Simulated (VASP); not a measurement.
A run of VASP 6.6.1:

INCAR

```
SYSTEM = H6C3O
ALGO     = Normal         ! electronic algorithm
EDIFF    = 1E-6           ! SCF threshold, eV
EDIFFG   = -0.03          ! ionic threshold
ENCUT    = 400            ! plane-wave cutoff, eV
GGA      = PE             ! functional
IBRION   = 2              ! ionic algorithm
ISIF     = 2              ! what is computed and relaxed
ISMEAR   = 0              ! smearing method
ISYM     = 0            
IVDW     = 12             ! dispersion correction
LASPH    = .True.         ! aspherical terms in the spheres
LCHARG   = .False.        ! write CHGCAR
LREAL    = .False.        ! projectors in reciprocal space
LWAVE    = .False.        ! write WAVECAR
NELM     = 80             ! most SCF steps
NSW      = 120            ! ionic steps
PREC     = Accurate       ! precision mode
SIGMA    = 0.01           ! smearing width, eV
```

File KPOINTS:

```
k-points
0
Gamma
  1 1 1
  0 0 0
```

POSCAR

```
H6C3O
1.0
   14.5400302121      0.0000000000      0.0000000000
    0.0000000000     15.0400302121      0.0000000000
    0.0000000000      0.0000000000     15.5400302121
C O H
3 1 6
Selective dynamics
Direct
    0.5207390533      0.5036083181      0.5799292641  F F F
    0.5261284504      0.5370820145      0.4885236754  T T T
    0.4666375789      0.4867342115      0.4256175558  T T T
    0.5738790073      0.5987411945      0.4675498091  T T T
    0.5417377534      0.4342410440      0.5824046147  T T T
    0.5651474662      0.5428687656      0.6213834342  T T T
    0.4502287817      0.5078724569      0.6029449409  T T T
    0.3949866283      0.4906757564      0.4453697603  T T T
    0.4740391284      0.5144163934      0.3614077355  T T T
    0.4864761521      0.4170044592      0.4248692101  T T T
```

Potentials or basis: VASP PAW PBE potentials, release 64 (C, O, H).

Run with:

```bash
$ cat potpaw_PBE.64/C/POTCAR potpaw_PBE.64/O/POTCAR potpaw_PBE.64/H/POTCAR > POTCAR
$ mpirun -np 4 vasp_gam > vasp.out
```

Hardware: 4 MPI ranks on AMD EPYC 9R45 96-Core Processor (Zen 5) (shared host).

Estimate the wall time of this run.

Run time: 5.9 min on 4 MPI ranks on AMD EPYC 9R45 96-Core Processor (Zen 5) (shared host), peak memory 0.63 GiB a rank. Counts: scf iterations 278, k points 1, ion steps 39.
